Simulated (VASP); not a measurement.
Data:

```cif
data_Li2O
_chemical_formula_sum 'Li2 O1'
_space_group_name_H-M_alt 'P 1'
_space_group_IT_number 1
_cell_length_a 3.22012
_cell_length_b 3.22012
_cell_length_c 3.22012
_cell_angle_alpha 60.000
_cell_angle_beta 60.000
_cell_angle_gamma 60.000
loop_
_space_group_symop_operation_xyz
  'x, y, z'
loop_
_atom_site_label
_atom_site_type_symbol
_atom_site_fract_x
_atom_site_fract_y
_atom_site_fract_z
_atom_site_occupancy
Li1 Li 0.25000 0.25000 0.25000 1
Li2 Li 0.75000 0.75000 0.75000 1
O1 O 0.00000 0.00000 0.00000 1
```

The numbers are results of MS2 meta-GGA, VASP's PBE PAW potentials (set 64) (plane waves; VASP), not measurements. Settings: 520 eV cut-off, 8×8×8 Γ-centred mesh, Gaussian smearing of 0.050 eV, potentials Li_sv O.

Give the energy at these volumes per atom, relative to the lowest: 7.33, 7.57, 7.80, 8.04, 8.27 Å³.

11.3, 3.4, 0.0, 0.9, 5.4 meV/atom. A third-order Birch-Murnaghan fit gives B0 = 92.9 GPa; five points over so narrow a range don't settle B0′.

The compound is Li2O in the antifluorite structure. It was relaxed first.
